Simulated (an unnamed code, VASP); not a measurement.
# Cross-check of AlGaN2 between VASP and the unnamed code

Wanted: the spread between two codes on one cell, functional and k mesh. The cell is generated by rule, not measured, and may not be a known phase. The cell is taken from a series of runs on this material, whose earlier steps may have relaxed, scaled, displaced or heated it; both programs get it as it stands.

Method: plane waves, with VASP 6.6.1 beside it; LDA, in the unnamed code.

The structure was built from a prototype and need not be the compound's stable phase.

## 1. The starting structure

It takes space group P-4m2 (No. 115, tetragonal). Conventional cell: a = 3.113 Å, b = 3.113 Å, c = 17.561 Å, α = 90.00°, β = 90.00°, γ = 90.00°. Nearest to Ga lie 4 N at 1.92 to 1.93 Å. Ga has 4 N at 1.92 Å nearest. N has 4 Ga at 1.92 Å nearest. Nearest to N lie 4 Ga at 1.92 Å. Nearest to N lie 2 Al at 1.88 Å and 2 Ga at 1.93 Å. Nearest to N lie 4 Al at 1.89 Å. Farther neighbours and most contacts between anions are not listed.

Structure file:

```xyz
16
Lattice="3.1134 0.0000 0.0000 0.0000 3.1134 0.0000 0.0000 0.0000 17.5606" Properties=species:S:1:pos:R:3 pbc="T T T"
Ga    3.1134    0.0000   17.4680
Ga    1.5567    1.5567    2.1648
Ga    3.1134    0.0000    4.4204
Ga    1.5567    1.5567    6.6778
N     1.5567    0.0000    1.0373
N     3.1134    1.5567    3.2926
N     1.5567    0.0000    5.5479
N     3.1134    1.5567    7.8156
N     1.5567    0.0000    9.9368
N     3.1134    1.5567   12.0729
N     1.5567    0.0000   14.2090
N     3.1134    1.5567   16.3302
Al    3.1134    0.0000    8.8710
Al    1.5567    1.5567   11.0048
Al    3.1134    0.0000   13.1410
Al    1.5567    1.5567   15.2748
```

## 2. VASP: relaxation of cell and atoms, LDA

The relaxed volume is the usual yardstick between codes: in a stiff, nearly cubic crystal its relative difference is about their pressure difference at one cell divided by the bulk modulus.

Lines of VASP's logs that name or quote its potential files are left out.

Input file INCAR:

```
SYSTEM = AlGaN2
PREC = Accurate
ENCUT = 600
EDIFF = 1E-07
NELM = 120
ISMEAR = 0
SIGMA = 0.01
LREAL = .FALSE.
ALGO = Normal
GGA = PW92
NBANDS = 68
LORBIT = 11
LWAVE = .FALSE.
LCHARG = .FALSE.
ISIF = 3
IBRION = 2
NSW = 80
EDIFFG = -0.005
LASPH = .TRUE.
GGA_COMPAT = .FALSE.
NELMIN = 4
EFERMI = MIDGAP
KPAR = 4
```

Input file POSCAR:

```
AlGaN2
1.0
    3.1134270000      0.0000000000      0.0000000000
    0.0000000000      3.1134270000      0.0000000000
    0.0000000000      0.0000000000     17.5605880000
Ga N Al
4 8 4
Direct
    0.9999998394      0.0000000000      0.9947284225
    0.4999998394      0.5000000000      0.1232765668
    0.9999998394      0.0000000000      0.2517234047
    0.4999998394      0.5000000000      0.3802715490
    0.4999998394      0.0000000000      0.0590707441
    0.9999998394      0.5000000000      0.1874999858
    0.4999998394      0.0000000000      0.3159292274
    0.9999998394      0.5000000000      0.4450650229
    0.4999998394      0.0000000000      0.5658557959
    0.9999998394      0.5000000000      0.6874999858
    0.4999998394      0.0000000000      0.8091441756
    0.9999998394      0.5000000000      0.9299349486
    0.9999998394      0.0000000000      0.5051642633
    0.4999998394      0.5000000000      0.6266782468
    0.9999998394      0.0000000000      0.7483217248
    0.4999998394      0.5000000000      0.8698357082
```

Input file KPOINTS:

```
Automatic mesh
0
Gamma
8 8 2
0 0 0
```

Potentials, in the order of the species: Ga_d, N and Al (LDA family, release 64).

Started as:

```
> mpirun -np 4 vasp_std
```

Numbers of over 12 decimals in the logs are rounded to 6 here.

The program printed:

```text
[banner, memory and clock lines left out]
running    4 mpi-ranks, on    1 nodes
 distrk:  each k-point on    1 cores,    4 groups
 distr:  one band on    1 cores,    1 groups

 POSCAR found type information on POSCAR GaN Al
 POSCAR found :  3 types and      16 ions
|                                                                             |
|               ----> ADVICE to this user running VASP <----                  |
|                                                                             |
|     You enforced a specific xc type in the INCAR file but a different       |
|     [... a line on the potential file left out ...]
|     I HOPE YOU KNOW WHAT YOU ARE DOING!                                     |
|                                                                             |

 LDA part: xc-table for (Slater(with rela. corr.)+PW92), standard interpolation
 POSCAR, INCAR and KPOINTS ok, starting setup
 FFT: planning ... GRIDC
 FFT: planning ... GRID_SOFT
 FFT: planning ... GRID
 WAVECAR not read
 entering main loop
       N       E                     dE             d eps       ncg     rms          rms(c)
DAV:   1     0.132486869247E+04    0.13249E+04   -0.48490E+04  4804   0.255E+03
DAV:   2     0.201949519185E+03   -0.11229E+04   -0.10402E+04  4144   0.741E+02
DAV:   3    -0.109356987182E+03   -0.31131E+03   -0.29490E+03  4900   0.243E+02
DAV:   4    -0.138804578822E+03   -0.29448E+02   -0.29062E+02  5152   0.794E+01
DAV:   5    -0.140122774481E+03   -0.13182E+01   -0.13137E+01  5680   0.172E+01    0.232E+01
DAV:   6    -0.121245713647E+03    0.18877E+02   -0.62973E+01  6776   0.576E+01    0.705E+00
DAV:   7    -0.121557762437E+03   -0.31205E+00   -0.79282E+00  4960   0.114E+01    0.542E+00
DAV:   8    -0.121363527181E+03    0.19424E+00   -0.10860E+00  5872   0.911E+00    0.141E+00
DAV:   9    -0.121303770298E+03    0.59757E-01   -0.26884E-01  6700   0.686E+00    0.459E-01
DAV:  10    -0.121306182774E+03   -0.24125E-02   -0.38768E-02  4896   0.111E+00    0.204E-01
DAV:  11    -0.121306418279E+03   -0.23550E-03   -0.57915E-03  6144   0.871E-01    0.866E-02
DAV:  12    -0.121306317071E+03    0.10121E-03   -0.95111E-04  5868   0.413E-01    0.522E-02
DAV:  13    -0.121306346240E+03   -0.29169E-04   -0.35819E-04  5588   0.110E-01    0.228E-02
DAV:  14    -0.121306345435E+03    0.80480E-06   -0.28499E-05  5876   0.136E-01    0.130E-02
DAV:  15    -0.121306344395E+03    0.10396E-05   -0.83478E-06  5828   0.299E-02    0.424E-03
DAV:  16    -0.121306344463E+03   -0.67956E-07   -0.36649E-06  6348   0.216E-02    0.236E-03
DAV:  17    -0.121306344469E+03   -0.57971E-08   -0.45483E-07  3972   0.482E-03
   1 F= -.12130634E+03 E0= -.12130634E+03  d E =-.121306E+03
[... from here on, the cycles between the ionic steps are left out ...]
   2 F= -.12130642E+03 E0= -.12130642E+03  d E =-.714443E-04
   3 F= -.12130728E+03 E0= -.12130728E+03  d E =-.934953E-03
   4 F= -.12130728E+03 E0= -.12130728E+03  d E =-.934182E-03
   5 F= -.12130730E+03 E0= -.12130730E+03  d E =-.238995E-04
   6 F= -.12130733E+03 E0= -.12130733E+03  d E =-.492090E-04
   7 F= -.12130735E+03 E0= -.12130735E+03  d E =-.176010E-04
   8 F= -.12130736E+03 E0= -.12130736E+03  d E =-.286815E-04
   9 F= -.12130736E+03 E0= -.12130736E+03  d E =-.281703E-04
  10 F= -.12130736E+03 E0= -.12130736E+03  d E =-.321946E-04
  11 F= -.12130737E+03 E0= -.12130737E+03  d E =-.127085E-04
 trial-energy change:   -0.000013  1 .order   -0.000013   -0.000016   -0.000010
 step:   0.8427(harm=  0.8427)  dis= 0.00081  next Energy=  -121.307381 (dE=-0.212E-04)
 bond charge predicted
       N       E                     dE             d eps       ncg     rms          rms(c)
DAV:   1    -0.121307365922E+03    0.68480E-05   -0.58405E-03  4176   0.333E-01    0.110E-02
DAV:   2    -0.121307382751E+03   -0.16830E-04   -0.18666E-04  5396   0.804E-02    0.599E-03
DAV:   3    -0.121307382672E+03    0.79392E-07   -0.98183E-06  6132   0.288E-02    0.360E-03
DAV:   4    -0.121307382335E+03    0.33647E-06   -0.16690E-06  5312   0.162E-02    0.131E-03
DAV:   5    -0.121307382323E+03    0.12797E-07   -0.46353E-07  4496   0.120E-02
  12 F= -.12130738E+03 E0= -.12130738E+03  d E =-.222683E-04
 curvature:  -1.49 expect dE=-0.735E-05 dE for cont linesearch -0.139E-06
 trial: gam= 0.00405 g(F)=  0.154E-05 g(S)=  0.338E-05 ort = 0.407E-05 (trialstep = 0.423E+00)
 search vector abs. value=  0.495E-05
 reached required accuracy - stopping structural energy minimisation
```

From OUTCAR (step 2):

```text
ion  position               nearest neighbor table
   1  1.000  0.000  0.995-   5 1.92   5 1.92  12 1.93  12 1.93  16 3.11  16 3.11  16 3.11  16 3.11

  LATTYP: Found a simple tetragonal cell.
 ALAT       =     3.1134270000
 C/A-ratio  =     5.6402761330

 Subroutine GETGRP returns: Found  8 space group operations
 (whereof  4 operations were pure point group operations)

The static configuration has the point symmetry C_2v.
 The point group associated with its full space group is D_2d.

 Found     30 irreducible k-points:

   k-points           NKPTS =     30   k-points in BZ     NKDIM =     30   number of bands    NBANDS=     68

   dimension x,y,z NGX =    28 NGY =   28 NGZ =  140
   dimension x,y,z NGXF=    56 NGYF=   56 NGZF=  280

   ENCUT  =  600.0 eV  44.10 Ry    6.64 a.u.   6.22  6.22 35.07*2*pi/ulx,y,z

   NELECT =     104.0000    total number of electrons

 k-points in reciprocal lattice and weights: Automatic mesh
   0.00000000  0.00000000  0.00000000       0.008
   0.12500000  0.00000000  0.00000000       0.031
   0.25000000  0.00000000  0.00000000       0.031
   0.37500000  0.00000000  0.00000000       0.031
   0.50000000  0.00000000  0.00000000       0.016
   0.12500000  0.12500000  0.00000000       0.031
   0.25000000  0.12500000  0.00000000       0.062
   0.37500000  0.12500000  0.00000000       0.062
   0.50000000  0.12500000  0.00000000       0.031
[...]
0.50000000  0.37500000  0.50000000       0.031
   0.50000000  0.50000000  0.50000000       0.008

 average (electrostatic) potential at core
       1 -63.8137       2 -63.7815       3 -63.7815       4 -63.8137       5 -61.0462
       6 -61.0423       7 -61.0462       8 -60.7125       9 -60.3908      10 -60.3943
      11 -60.3908      12 -60.7125      13 -70.3657      14 -70.4034      15 -70.4034
      16 -70.3657

 E-fermi :   7.1795

 k-point     1 :       0.0000    0.0000    0.0000
  band No.  band energies     occupation
    ...
     48       5.2781      2.00000
     49       5.2781      2.00000
     50       5.6567      2.00000
     51       5.8440      2.00000
     52       5.8440      2.00000
     53       8.5149      0.00000
     54       8.7785      0.00000
     55       9.6732      0.00000
     56       9.7895      0.00000
     57       9.9161      0.00000
    ...

 k-point     2 :       0.1250    0.0000    0.0000
  band No.  band energies     occupation
    ...
     48       5.2263      2.00000
     49       5.2889      2.00000
     50       5.4473      2.00000
     51       5.5428      2.00000
     52       5.8148      2.00000
     53       9.2085      0.00000
     54       9.3596      0.00000
     55      10.1661      0.00000
     56      10.2736      0.00000
     57      10.3701      0.00000
    ...

 k-point     3 :       0.2500    0.0000    0.0000
  band No.  band energies     occupation
    ...
     48       5.0049      2.00000
     49       5.2201      2.00000
     50       5.2499      2.00000
     51       5.2886      2.00000
     52       5.7004      2.00000
     53      10.2636      0.00000
     54      10.4604      0.00000
     55      10.7174      0.00000
     56      11.2108      0.00000
     57      11.3807      0.00000
    ...

  Total       -0.0119540     -0.0119540     -0.0288986      0.0000000      0.0000000      0.0000000
  in kB       -0.1121886     -0.1121886     -0.2712145      0.0000000      0.0000000      0.0000000
  external PRESSURE =      -0.1651972 kB  Pullay stress =       0.0000000 kB

  energy-cutoff  :      600.00
  volume of cell :      170.72
      direct lattice vectors                 reciprocal lattice vectors
     3.116334096  0.000000000  0.000000000     0.320889856  0.000000000  0.000000000
     0.000000000  3.116334096  0.000000000     0.000000000  0.320889856  0.000000000
     0.000000000  0.000000000 17.578692289     0.000000000  0.000000000  0.056887053

 POSITION                                       TOTAL-FORCE (eV/Angst)
 -----------------------------------------------------------------------------------
      3.11633      0.00000     17.48320         0.000000      0.000000     -0.000080
      1.55817      1.55817      2.16609         0.000000      0.000000     -0.000664
      3.11633      0.00000      4.42592         0.000000      0.000000      0.000664
      1.55817      1.55817      6.68750         0.000000      0.000000      0.000080
      1.55817      0.00000      1.03640         0.000000      0.000000      0.001777
      3.11633      1.55817      3.29600         0.000000      0.000000      0.000000
      1.55817      0.00000      5.55560         0.000000      0.000000     -0.001777
      3.11633      1.55817      7.82749         0.000000      0.000000      0.002512
      1.55817      0.00000      9.94891         0.000000      0.000000     -0.001258
      3.11633      1.55817     12.08535         0.000000      0.000000      0.000000
      1.55817      0.00000     14.22179         0.000000      0.000000      0.001258
      3.11633      1.55817     16.34321         0.000000      0.000000     -0.002512
      3.11633      0.00000      8.88292         0.000000      0.000000      0.001793
      1.55817      1.55817     11.01712         0.000000      0.000000      0.001109
      3.11633      0.00000     13.15358         0.000000      0.000000     -0.001109
      1.55817      1.55817     15.28778         0.000000      0.000000     -0.001793
 -----------------------------------------------------------------------------------
    total drift:                                0.003048      0.000000     -0.001080

  FREE ENERGIE OF THE ION-ELECTRON SYSTEM (eV)
  ---------------------------------------------------
  free  energy   TOTEN  =      -121.3073823226 eV

  energy  without entropy=     -121.3073823226  energy(sigma->0) =     -121.30738232

 reached required accuracy - stopping structural energy minimisation

 total charge
# of ion       s       p       d       tot
------------------------------------------
    1        0.804   0.958  10.200  11.962
    2        0.806   0.961  10.203  11.970
    3        0.806   0.961  10.203  11.970
    4        0.804   0.958  10.200  11.962
    5        1.206   2.517   0.000   3.723
    6        1.207   2.517   0.000   3.724
    7        1.206   2.517   0.000   3.723
    8        1.208   2.565   0.000   3.772
    9        1.208   2.610   0.000   3.818
   10        1.208   2.610   0.000   3.818
   11        1.208   2.610   0.000   3.818
   12        1.208   2.565   0.000   3.772
   13        0.379   0.461   0.000   0.840
   14        0.377   0.459   0.000   0.836
   15        0.377   0.459   0.000   0.836
   16        0.379   0.461   0.000   0.840
--------------------------------------------------
tot         14.393  26.186  40.805  81.384

[... 3 further parts left out ...]
```

The run keeps the 8 symmetry operations of its start, so it cannot find a distortion of lower symmetry.

(Part 1 of 2 ends here.)

[Lines on the potential files, build, host, timing and source positions are cut from VASP's logs without a mark.]

[Logs are printed without paths, hosts, clocks, repeated set-up lines and the standing remarks that a program may print on its own settings, such as how far it seeks lower states.]

[Hosts, paths, dates, database ids (printed as entryN), source tags and the programs' standing remarks are cut or masked in the printed files.]

[VASP runs that did not converge can be left out without a line of their own.]
